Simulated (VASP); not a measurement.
Band gaps of SnI₄ (space group P-43m) from VASP (PAW), without and with spin-orbit coupling. Semilocal levels are at their own relaxed cell, hybrids and mBJ at PBE's; 0.00 means no gap at that level.  Unless said otherwise, spin-orbit coupling is left out, though it shifts the bands of the heavy elements here.

The cell of the LDA run:

```
SnI4
1.0
    5.85210     0.00000     0.00000
    0.00000     5.85210     0.00000
    0.00000     0.00000     5.85210
Sn I
1 4
Direct
  0.00000   0.00000   0.00000
  0.26416   0.73584   0.73584
  0.73584   0.73584   0.26416
  0.73584   0.26416   0.73584
  0.26416   0.26416   0.26416
```

```csv
level,gap without SOC (eV),gap with SOC (eV),shift (eV)
LDA,0.14,…,…
```

**Question.** Some entries are withheld; supply them.

**Answer.** 
- LDA, gap with SOC (eV): 0.00
- LDA, shift (eV): -0.14 (the gap closes, so this is only a lower bound on how far spin-orbit coupling moves the band edges together)

Only levels that ran to the end are used. Left out are those held back, those with too coarse a band path, GW runs whose mesh misses a band edge, hybrids' fits of cells that aren't cubic and levels without matching references; a question may draw on a part of the rest.

The structure comes from a computed database's SnI4 entry (P-43m); it isn't the molecular crystal (Pa-3) that SnI₄ forms at ambient conditions, so these gaps don't stand for that phase. It was relaxed first, which changed the volume by -22 %. Symmetry was kept, so distortions that lower it aren't found.
